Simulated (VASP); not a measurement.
Calculation: r2SCAN meta-GGA, VASP's PBE PAW potentials (set 64) (plane waves; VASP).

VASP input:

### POSCAR
```
CdTe
1
    0.0000000000     3.2727631062     3.2727631062
    3.2727631062     0.0000000000     3.2727631062
    3.2727631062     3.2727631062     0.0000000000
Cd Te
1 1
Direct
  0.0000000000   0.0000000000   0.0000000000
  0.2538194026   0.2461805974   0.2538194026
```

INCAR:
```
SYSTEM = CdTe
PREC = Accurate
ENCUT = 480
EDIFF = 1E-7
NELM = 100
ALGO = Normal
LREAL = .FALSE.
LASPH = .TRUE.
ISMEAR = 0
SIGMA = 0.05
METAGGA = R2SCAN
LMIXTAU = .TRUE.
LMAXMIX = 4
LWAVE = .FALSE.
LCHARG = .FALSE.
ISIF = 2
```

### KPOINTS
```
K-points
0
Gamma
  6 6 6
0 0 0
```

POTCAR, in this order: Cd Te (PBE.64 set). Program: vasp_std.

The resulting files:

### OSZICAR
```
       N       E                     dE             d eps       ncg     rms          rms(c)
DAV:   1     0.560821064644E+02    0.56082E+02   -0.81423E+03  1204   0.114E+03
DAV:   2    -0.470736654004E+02   -0.10316E+03   -0.98430E+02  1326   0.275E+02
DAV:   3    -0.511826121419E+02   -0.41089E+01   -0.40986E+01  1461   0.590E+01
DAV:   4    -0.512157623524E+02   -0.33150E-01   -0.33147E-01  1643   0.477E+00
DAV:   5    -0.512159464212E+02   -0.18407E-03   -0.18407E-03  1421   0.281E-01    0.542E+00
DAV:   6    -0.469025485681E+02    0.43134E+01   -0.32293E+00  1206   0.269E+01    0.696E+00
DAV:   7    -0.466395918170E+02    0.26296E+00   -0.21903E-01  1196   0.620E+00    0.448E+00
DAV:   8    -0.467836286920E+02   -0.14404E+00   -0.21402E-01  1266   0.483E+00    0.943E-01
DAV:   9    -0.465663671043E+02    0.21726E+00   -0.23734E-01  1196   0.455E+00    0.536E-01
DAV:  10    -0.466166676530E+02   -0.50301E-01   -0.33666E-02  1196   0.175E+00    0.326E-01
DAV:  11    -0.466365408588E+02   -0.19873E-01   -0.14459E-02  1196   0.121E+00    0.632E-02
DAV:  12    -0.466368090170E+02   -0.26816E-03   -0.79289E-04  1316   0.317E-01    0.619E-02
DAV:  13    -0.466380205350E+02   -0.12115E-02   -0.43057E-03  1196   0.637E-01    0.581E-02
DAV:  14    -0.466357801853E+02    0.22403E-02   -0.12912E-03  1331   0.297E-01    0.422E-02
DAV:  15    -0.466381860263E+02   -0.24058E-02   -0.73564E-04  1216   0.231E-01    0.386E-02
DAV:  16    -0.466387426568E+02   -0.55663E-03   -0.11446E-04  1286   0.110E-01    0.208E-02
DAV:  17    -0.466390540480E+02   -0.31139E-03   -0.20269E-04  1216   0.133E-01    0.361E-03
DAV:  18    -0.466390701299E+02   -0.16082E-04   -0.18209E-05  1431   0.398E-02    0.697E-03
DAV:  19    -0.466390696093E+02    0.52062E-06   -0.74563E-07  1236   0.934E-03    0.195E-03
DAV:  20    -0.466390695547E+02    0.54533E-07   -0.41193E-07  1221   0.672E-03
   1 F= -.46639070E+02 E0= -.46639070E+02  d E =-.703919E-12
```

File OUTCAR:
```
------------------------ aborting loop because EDIFF is reached ----------------------------------------
  FORCE on cell =-STRESS in cart. coord.  units (eV):
  Direction    XX          YY          ZZ          XY          YZ          ZX
  --------------------------------------------------------------------------------------
  Total        0.1489485      0.1447963      0.1489485     -0.0000000      0.0000000     -0.1391283
  in kB        3.4038692      3.3089826      3.4038692     -0.0000000      0.0000000     -3.1794526
  external PRESSURE =       3.3722404 kB  Pullay stress =       0.0000000 kB
  volume of cell :       70.11
      direct lattice vectors                 reciprocal lattice vectors
     0.000000000  3.272763106  3.272763106    -0.152776105  0.152776105  0.152776105
     3.272763106  0.000000000  3.272763106     0.152776105 -0.152776105  0.152776105
     3.272763106  3.272763106  0.000000000     0.152776105  0.152776105 -0.152776105
 POSITION                                       TOTAL-FORCE (eV/Angst)
 -----------------------------------------------------------------------------------
      0.00000      0.00000      0.00000         0.000000      0.105308      0.000000
      1.63638      1.66138      1.63638         0.000000     -0.105308      0.000000
 -----------------------------------------------------------------------------------
    total drift:                               -0.000001     -0.000069     -0.000001
  FREE ENERGIE OF THE ION-ELECTRON SYSTEM (eV)
  ---------------------------------------------------
  free  energy   TOTEN  =       -46.6390695547 eV

  energy  without entropy=      -46.6390695547  energy(sigma->0) =      -46.63906955
```
(Selected blocks of OUTCAR.)

The compound is CdTe in the zinc blende structure. This cell was strained or had an atom moved on purpose.
